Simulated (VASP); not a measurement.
An input for the unnamed code (written as the equivalent of a VASP run, and not itself run):

Unnamed-code input:
```yaml
crystal:
  lattice:
    - [3.8822004, 0.0000000, 0.0000000]
    - [0.0000000, 3.9210225, 0.0000000]
    - [0.0000000, 0.0000000, 3.8822004]
  atoms:
    - { symbol: Nb, position: [0.0000000, 0.0000000, 0.0000000] }
    - { symbol: Ir, position: [0.5000000, 0.5000000, 0.0000000] }
    - { symbol: Ir, position: [0.0000000, 0.5000000, 0.5000000] }
    - { symbol: Ir, position: [0.5000000, 0.0000000, 0.5000000] }
kpoints:
  mp_grid: { grid: [8, 8, 8] }
hamiltonian:
  xc: pbesol
  pseudopotentials: { kind: paw }
scf:
  occupations: { method: methfessel_paxton, width: 0.1 }
  max_iter: 100
relax:
  max_steps: 30
  f_tol: 0.01
output: { forces: true, stress: true, eigenvalues: true }
```

Task: Translate this input to VASP (INCAR, KPOINTS, POSCAR, choice of POTCAR).

Result: One answer among several that fit: 
File KPOINTS:
```
Automatic mesh
0
Gamma
8 8 8
0 0 0
```

File POSCAR:
```
NbIr3
1.0
  3.8822004460   0.0000000000   0.0000000000
  0.0000000000   3.9210224505   0.0000000000
  0.0000000000   0.0000000000   3.8822004460
Nb Ir
1 3
Cart
  0.0000000000   0.0000000000   0.0000000000
  1.9411002230   1.9605112253   0.0000000000
  0.0000000000   1.9605112253   1.9411002230
  1.9411002230   0.0000000000   1.9411002230
```

**INCAR**
```
SYSTEM = NbIr3
PREC = Accurate; ENCUT = 480; LREAL = .FALSE.
LASPH = .TRUE.
EDIFF = 1E-7; NELM = 100; ALGO = Normal
LMAXMIX = 6
ISMEAR = 1; SIGMA = 0.1
GGA = PS
IBRION = 2; NSW = 30; ISIF = 2
EDIFFG = -0.01
LWAVE = .FALSE.; LCHARG = .FALSE.
```

POTCAR, in this order: Nb_sv Ir (PBE.64 set). Program: vasp_std.

What does not carry over: each code has its own PAW files, so the cut-off isn't converted (ENCUT is set for VASP's; basis.ecutwfc is left out, and the unnamed code then takes the one that its files recommend); the unnamed code stops its SCF on the density residual and VASP on the energy change (EDIFF).

The structure comes from a computed database's NbIr3 entry (Pm-3m); how it stands against other phases isn't given here. This cell was strained or had an atom moved on purpose.
